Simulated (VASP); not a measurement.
# WSeS in VASP: single point with PBE+D3(BJ)

Aim: the single point of WSeS with PBE+D3(BJ).

Program: VASP 6.6.1. These are calculated values, not measurements. Logs are shortened: lines on timing, memory, paths and dates and some standing lists are left out, and cuts for length are marked.

**1. The slab as given**

The cell holds a slab with vacuum, 3 atoms: a = 3.222 Å, b = 3.222 Å, c = 32.000 Å, α = 90.00°, β = 90.00°, γ = 120.00°.

The cell was built by a generator and needn't be a form met in nature.

**2. Single point, PBE+D3(BJ)**

INCAR

```
PREC     = Accurate       # precision mode
ENCUT    = 520            # plane-wave cutoff, eV
EDIFF    = 1E-6           # SCF threshold, eV
ISMEAR   = 0              # smearing method
SIGMA    = 0.02           # smearing width, eV
LREAL    = False          # projectors in reciprocal space
LASPH    = True           # aspherical terms in the spheres
NELM     = 100            # most SCF steps
ALGO     = Normal         # electronic algorithm
ISIF     = 2              # what is computed and relaxed
LWAVE    = False          # write WAVECAR
LCHARG   = False          # write CHGCAR
LDIPOL   = True         
IDIPOL   = 3            
DIPOL    = 0.5 0.5 0.500
GGA      = PE             # functional
IVDW     = 12             # dispersion correction
NBANDS   = 20             # bands
```

KPOINTS

```
regular mesh
0
Gamma
  12 12 1
```

POSCAR

```
WSeS
1.0
    3.2215140544      0.0000000000      0.0000000000
   -1.6107570272      2.7899130098      0.0000000000
    0.0000000000      0.0000000000     32.0000000000
W S Se
1 1 1
Direct
    0.0000000000      0.0000000000      0.5018326506
    0.3333333333      0.6666666667      0.5500369512
    0.3333333333      0.6666666667      0.4481303982
```

Potentials or basis: VASP PAW PBE potentials, release 64 (W_sv, S, Se).

Launch:

```sh
$ cat potpaw_PBE.64/W_sv/POTCAR potpaw_PBE.64/S/POTCAR potpaw_PBE.64/Se/POTCAR > POTCAR
$ mpirun -np 1 vasp_std > vasp.out
```

OUTCAR:

```text
PREC = Accurate
   ENCUT = 520
   EDIFF = 1E-6
   ISMEAR = 0
   LREAL = False
   LASPH = True
   NELM = 100
   ISIF = 2
   GGA = PE
   IVDW = 12
 IVDW          = 12

 ion  position               nearest neighbor table
   1  0.000  0.000  0.502-   2 2.42   2 2.42   2 2.42   3 2.53   3 2.53   3 2.53
   2  0.333  0.667  0.550-   1 2.42   1 2.42   1 2.42
   3  0.333  0.667  0.448-   1 2.53   1 2.53   1 2.53

  LATTYP: Found a hexagonal cell.
 ALAT       =     3.2215140544
 C/A-ratio  =     9.9332175678

  Lattice vectors:

 A1 = (   3.2215140544,   0.0000000000,   0.0000000000)
 A2 = (  -1.6107570272,   2.7899130098,   0.0000000000)
 A3 = (   0.0000000000,   0.0000000000,  32.0000000000)

Analysis of symmetry for initial positions (statically):
=====================================================================
 Subroutine PRICEL returns:
 Original cell was already a primitive cell.

 Routine SETGRP: Setting up the symmetry group for a
 hexagonal supercell.

 Subroutine GETGRP returns: Found  6 space group operations
 (whereof  6 operations were pure point group operations)
 out of a pool of 24 trial point group operations.

The static configuration has the point symmetry C_3v.

Analysis of symmetry for dynamics (positions and initial velocities):
=====================================================================
 Subroutine PRICEL returns:
 Original cell was already a primitive cell.

 Routine SETGRP: Setting up the symmetry group for a
 hexagonal supercell.

 Subroutine GETGRP returns: Found  6 space group operations
 (whereof  6 operations were pure point group operations)
 out of a pool of 24 trial point group operations.

The dynamic configuration has the point symmetry C_3v.

 Subroutine INISYM returns: Found  6 space group operations
 (whereof  6 operations are pure point group operations),
 and found     1 'primitive' translations

----------------------------------------------------------------------------------------

                                     Primitive cell

  volume of cell :     287.6078

  direct lattice vectors                    reciprocal lattice vectors
     3.221514054  0.000000000  0.000000000     0.310413049  0.179217057  0.000000000
    -1.610757027  2.789913010  0.000000000     0.000000000  0.358434115  0.000000000
     0.000000000  0.000000000 32.000000000     0.000000000  0.000000000  0.031250000

  length of vectors
     3.221514054  3.221514054 32.000000000     0.358434115  0.358434115  0.031250000

  position of ions in fractional coordinates (direct lattice)
     0.000000000  0.000000000  0.501832651
     0.333333333  0.666666667  0.550036951
     0.333333333  0.666666667  0.448130398

  ion indices of the primitive-cell ions
   primitive index   ion index
                 1           1
                 2           2
                 3           3

----------------------------------------------------------------------------------------

 KPOINTS: regular mesh

Automatic generation of k-mesh.
 Grid dimensions read from file:
 generate k-points for:   12   12    1

 Generating k-lattice:

  Cartesian coordinates                     Fractional coordinates (reciprocal lattice)
     0.025867754  0.014934755  0.000000000     0.083333333  0.000000000  0.000000000
     0.000000000  0.029869510  0.000000000     0.000000000  0.083333333  0.000000000
     0.000000000  0.000000000  0.031250000     0.000000000  0.000000000  1.000000000

  Length of vectors
     0.029869510  0.029869510  0.031250000

  Shift w.r.t. Gamma in fractional coordinates (k-lattice)
     0.000000000  0.000000000  0.000000000

 Subroutine IBZKPT returns following result:
 ===========================================

 Found     19 irreducible k-points:

 Following reciprocal coordinates:
            Coordinates               Weight
  0.000000  0.000000  0.000000      1.000000
  0.083333  0.000000  0.000000      6.000000
  0.166667  0.000000  0.000000      6.000000
  0.250000 -0.000000  0.000000      6.000000
  0.333333 -0.000000  0.000000      6.000000
  0.416667 -0.000000  0.000000      6.000000
[... 11 lines left out ...]
  0.333333  0.250000  0.000000     12.000000
  0.333333  0.333333  0.000000      2.000000
   k-points           NKPTS =     19   k-points in BZ     NKDIM =     19   number of bands    NBANDS=     20
   number of dos      NEDOS =    301   number of ions     NIONS =      3
   total plane-waves  NPLWV = 138240
   dimension x,y,z NGX =    24 NGY =   24 NGZ =  240
   dimension x,y,z NGXF=    48 NGYF=   48 NGZF=  480
   ions per type =               1   1   1
   NGX,Y,Z   is equivalent  to a cutoff of  12.39, 12.39, 12.47 a.u.
   NGXF,Y,Z  is equivalent  to a cutoff of  24.77, 24.77, 24.94 a.u.
 SYSTEM =  unknown system
   PREC   = accura    normal or accurate (medium, high low for compatibility)
   ISTART =      0    job   : 0-new  1-cont  2-samecut
   ICHARG =      2    charge: 1-file 2-atom 10-const
   ISPIN  =      1    spin polarized calculation?
   LNONCOLLINEAR =      F non collinear calculations
   LSORBIT =      F    spin-orbit coupling
   LASPH  =      T    aspherical Exc in radial PAW
   ENCUT  =  520.0 eV  38.22 Ry    6.18 a.u.   5.99  5.99 59.50*2*pi/ulx,y,z
   NELM   =    100;   NELMIN=  2; NELMDL= -5     # of ELM steps
   EDIFF  = 0.1E-05   stopping-criterion for ELM
   LREAL  =      F    real-space projection
   EDIFFG = 0.1E-04   stopping-criterion for IOM
   NSW    =      0    number of steps for IOM
   IBRION =     -1    ionic relax: 0-MD 1-quasi-New 2-CG
   NFREE  =      0    steps in history (QN), initial steepest desc. (CG)
   ISIF   =      2    stress and relaxation
   ISYM   =      2    0-nonsym 1-usesym 2-fastsym
   POTIM  = 0.5000    time-step for ionic-motion
   TEBEG  =    0.0;   TEEND  =   0.0 temperature during run
   PSTRESS=    0.0 pullay stress
   NELECT =      26.0000    total number of electrons
   NUPDOWN=      -1.0000    fix difference up-down
   EMIN   =  10.00;   EMAX   =-10.00  energy-range for DOS
   EFERMI =   0.00;   METHOD = LEGACY
   ISMEAR =     0;   SIGMA  =   0.02  broadening in eV -4-tet -1-fermi 0-gaus
   EFERMI_NEDOS =   21; number of points for ismear=-14 and -15
   IALGO  =     38    algorithm
   IMIX   =      4    mixing-type and parameters
     AMIX     =   0.40;   BMIX     =  1.00
     AMIX_MAG =   1.60;   BMIX_MAG =  1.00
  volume/ion in A,a.u.               =      95.87       646.96
  Fermi-wavevector in a.u.,A,eV,Ry     =   0.734738  1.388453  7.344964  0.539840
  Thomas-Fermi vector in A             =   1.827764
   LORBIT       =      0    0 simple, 1 ext, 2 COOP (PROOUT), +10 PAW based schemes
   GGA     = PE    functional components
   LHFCALC =     F    Hartree Fock is set to
   AEXX    =    0.0000 exact exchange contribution
   IVDW    =    12    specifies the selected vdW correction
   LEPSILON=     F    determine dielectric tensor
   LRPA    =     F    only Hartree local field effects (RPA)
 non-spin polarized calculation
 Gauss-broadening in eV      SIGMA  =   0.02
  energy-cutoff  :      520.00
  volume of cell :      287.61
 maximum number of plane-waves:      7848
 NGX is ok and might be reduce to    24
   NGX = 11   NGY = 11   NGZ =119

 number of electron      26.0000003 magnetization

 dipolmoment           0.000000      0.000000      0.035184 electrons x Angstroem

 Free energy of the ion-electron system (eV)
  ---------------------------------------------------
  ext. energy  EPLUGINS =         0.00000000
  ---------------------------------------------------
  free energy    TOTEN  =       -22.60811907 eV

  energy without entropy =      -22.60811907  energy(sigma->0) =      -22.60811907

 E-fermi :  -2.8185     XC(G=0):  -2.5016

 val. band max:       -3.0549872920   @ k =   0.3333   0.3333   0.0000
 cond. band min:      -1.2614597424   @ k =   0.1667   0.1667   0.0000
 fundamental gap:      1.7935275496
 Fermi energy:        -2.8185484048

 k-point     1 :       0.0000    0.0000    0.0000
  band No.  band energies     occupation
      1     -77.0487      2.00000
      2     -41.2994      2.00000
      3     -41.1431      2.00000
      4     -41.1431      2.00000
      5     -17.8937      2.00000
      6     -16.3929      2.00000
[... 12 lines left out ...]
     19       2.0526      0.00000
     20       2.2160      0.00000

 k-point     2 :       0.0833    0.0000    0.0000
  band No.  band energies     occupation
      1     -77.0478      2.00000
      2     -41.2957      2.00000
      3     -41.1629      2.00000
      4     -41.1477      2.00000
      5     -17.7827      2.00000
      6     -16.3423      2.00000
[... 12 lines left out ...]
     19       2.2544      0.00000
     20       2.3843      0.00000

 k-point     3 :       0.1667    0.0000    0.0000
  band No.  band energies     occupation
      1     -77.0452      2.00000
      2     -41.2858      2.00000
      3     -41.2167      2.00000
      4     -41.1603      2.00000
      5     -17.4647      2.00000
      6     -16.1985      2.00000
[... 12 lines left out ...]
     19       2.6787      0.00000
     20       2.8032      0.00000

 k-point     4 :       0.2500   -0.0000    0.0000
  band No.  band energies     occupation
      1     -77.0417      2.00000
      2     -41.2894      2.00000
      3     -41.2721      2.00000
      4     -41.1775      2.00000
      5     -16.9868      2.00000
      6     -15.9865      2.00000
[... 314 lines left out ...]
 k-point    18 :       0.3333    0.2500    0.0000
  band No.  band energies     occupation
      1     -77.0335      2.00000
      2     -41.3822      2.00000
      3     -41.2956      2.00000
      4     -41.2399      2.00000
      5     -15.5489      2.00000
      6     -15.3543      2.00000
[... 12 lines left out ...]
     19       4.4163      0.00000
     20       5.7156      0.00000

 k-point    19 :       0.3333    0.3333    0.0000
  band No.  band energies     occupation
      1     -77.0330      2.00000
      2     -41.3591      2.00000
      3     -41.3308      2.00000
      4     -41.2380      2.00000
      5     -15.4557      2.00000
      6     -15.3057      2.00000
[... 12 lines left out ...]
     19       3.7979      0.00000
     20       6.0525      0.00000

------------------------ aborting loop because EDIFF is reached ----------------------------------------

 vacuum level on the upper side and lower side of the slab       (xc-potential included)         0.341        -0.356

 Edisp (eV)   -0.97135

 E8    (eV) :    -0.4498

  FORCE on cell =-STRESS in cart. coord.  units (eV):
  Direction    XX          YY          ZZ          XY          YZ          ZX
  --------------------------------------------------------------------------------------
  -------------------------------------------------------------------------------------
  Total       0.04224     0.04224     0.06355    -0.00000     0.00000     0.00000
  in kB       0.23528     0.23528     0.35400    -0.00000     0.00000     0.00000
  external pressure =        0.27 kB  Pullay stress =        0.00 kB

 VOLUME and BASIS-vectors are now :
 -----------------------------------------------------------------------------
  energy-cutoff  :      520.00
  volume of cell :      287.61
      direct lattice vectors                 reciprocal lattice vectors
     3.221514054  0.000000000  0.000000000     0.310413049  0.179217057  0.000000000
    -1.610757027  2.789913010  0.000000000     0.000000000  0.358434115  0.000000000
     0.000000000  0.000000000 32.000000000     0.000000000  0.000000000  0.031250000

 POSITION                                       TOTAL-FORCE (eV/Angst)
 -----------------------------------------------------------------------------------
      0.00000      0.00000     16.05864        -0.000000     -0.000000      0.036851
     -0.00000      1.85994     17.60118         0.000000      0.000000      0.006206
     -0.00000      1.85994     14.34017         0.000000     -0.000000     -0.043056
 -----------------------------------------------------------------------------------
    total drift:                                0.000000     -0.000000     -0.000377

  FREE ENERGIE OF THE ION-ELECTRON SYSTEM (eV)
  ---------------------------------------------------
  free  energy   TOTEN  =       -23.5794654628 eV

  energy  without entropy=      -23.5794654628  energy(sigma->0) =      -23.57946546

 vacuum level on the upper side and lower side of the slab         2.670         1.962
```

It took 2.1 min on 1 thread of Intel Xeon Platinum 8488C (Sapphire Rapids), shared host; peak memory 0.45 GiB.

What came out:

* Free energy: -23.5795 eV
* Largest force: 0.043 eV/Å
* Band gap on the k mesh: 1.79 eV, indirect (least direct gap 1.81 eV)
* Dispersion energy per atom: -0.324 eV

Forces in eV/Å, atoms in the order of the input:
```
W    0.000  0.000  0.037
S    0.000  0.000  0.006
Se   0.000  0.000 -0.043
```

Caveat: spin-orbit coupling is left out, which moves the levels of the heavy elements. A hybrid or GW would open this gap; PBE tends to underestimate it.
